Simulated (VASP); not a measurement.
GaSi2P (an interface model), 32 atoms in the cell. The cell holds a interface, 32 atoms: a = 3.855 Å, b = 5.452 Å, c = 30.790 Å, α = 90.00°, β = 90.00°, γ = 90.00°. 

| Property | Result |
| --- | --- |
| Program | VASP 6.6.1 |
| Task | relaxation of cell and atoms |
| Functional | PBE |
| Potentials or basis | VASP PAW PBE potentials, release 64 (Ga_d, P, Si) |
| Cutoff | 600 eV |
| k mesh | 6 × 4 × 1 |
| Occupations | gaussian, width 0.05 eV |
| Spin | no spin polarisation |
| Further INCAR settings | ALGO = Normal; EDIFF = 1e-06; IBRION = 2; EDIFFG = -0.02; NSW = 40; ISIF = 3 |

Potentials or basis: VASP PAW PBE potentials, release 64 (Ga_d, P, Si).

Launch:

```sh
$ cat potpaw_PBE.64/Ga_d/POTCAR potpaw_PBE.64/P/POTCAR potpaw_PBE.64/Si/POTCAR > POTCAR
$ mpirun -np 8 vasp_std > vasp.out
```

Hardware: 8 MPI ranks on AMD EPYC 9R45 96-Core Processor (Zen 5) (shared host).

Question: Estimate the wall time of this run.

Answer: Wall time 68 min on 8 MPI ranks on AMD EPYC 9R45 96-Core Processor (Zen 5), with other jobs on the host, peak memory 1.4 GiB a rank. Counts: scf iterations 242, k points 12, ion steps 32.
